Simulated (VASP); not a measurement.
Method: vdW-DF-cx, VASP's PBE PAW potentials (set 64) (plane waves; VASP). For the first row: Settings: 520 eV cut-off, 9×9×6 Γ-centred mesh, first-order Methfessel-Paxton smearing of 0.10 eV, potentials Ni Sb.

```tsv
system	energy (eV/atom)
NiSb (NiAs type)	-2.9960
Ni (fcc)	-3.0388
Sb (a7)	-2.3681
```

The references are the elements' solids at the same level; no temperature or zero-point terms are added.  Spin-orbit coupling is left out.

Q: What is the formation energy per atom of NiSb?

A: The references average (2×(-3.0388) + 2×(-2.3681))/4 = -2.7035 eV, so the formation energy is -2.9960 − (-2.7035) = -0.293 eV/atom.
